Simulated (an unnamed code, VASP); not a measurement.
# Nb2NF2 in VASP and in the unnamed code

```
Nb N F
1.0
     2.95143    0.00000    0.00000
    -1.47572    2.55602    0.00000
     0.00000    0.00000   55.06925
Nb N F
4 2 4
Cartesian
  0.0000 1.7040 24.6889
  1.4757 0.8520 22.0035
  0.0000 1.7040 33.0657
  1.4757 0.8520 30.3803
  0.0000 0.0000 23.3466
  0.0000 0.0000 31.7227
  0.0000 0.0000 26.1485
  0.0000 0.0000 20.5381
  0.0000 0.0000 34.5312
  0.0000 0.0000 28.9208
```

Alike in both runs: functional PBE; dispersion D3(BJ); k mesh 15 × 15 × 1; occupations gaussian, width 0.1 eV; no spin polarisation.

The unnamed code relaxed the structure, and its values are those at the end. VASP's run is a single point on that final structure, the one shown.

|  | VASP | unnamed code |
| --- | --- | --- |
| version | VASP 6.6.1 | unnamed code |
| potentials or method | VASP PAW PBE potentials, release 64 (Nb_sv, N, F) | scalar-relativistic, plane waves, PAW |
| plane-wave cutoff (eV) | 520 | 420 |
| valence electrons in the cell | 90 | 90 |

The unnamed code gave:

```
gap on the k mesh at the Fermi level (eV) : none
rms of the force components (eV/Å)        : 0.001
```

Q: What did VASP give for the same quantities?

A: gap on the k mesh at the Fermi level (eV): none; rms of the force components (eV/Å): 0.013.

A gap of «none» marks a metal or a gap that the smearing closes. The unnamed code warned: «stress_scf_threshold_loose».

Cost of the runs:

|  | VASP | unnamed code |
| --- | --- | --- |
| wall time | not given | 164 s |
| run on | 1 core | 2 threads |
| processor | Intel Xeon 6975P-C (Granite Rapids) | not recorded |
| launch command | `mpirun -np 1 vasp_std > vasp.out` | `dft run input.yaml --threads 2 --pin off --max-ram 6144MiB --backend cpu --events-out ev --progress --plain --runs-dir out` |

Each time is that of a single run on a host shared with other jobs, which can slow it. The unnamed code's time covers its whole relaxation, of 6 steps. The unnamed code was a development build. These times show the scale of the cost.
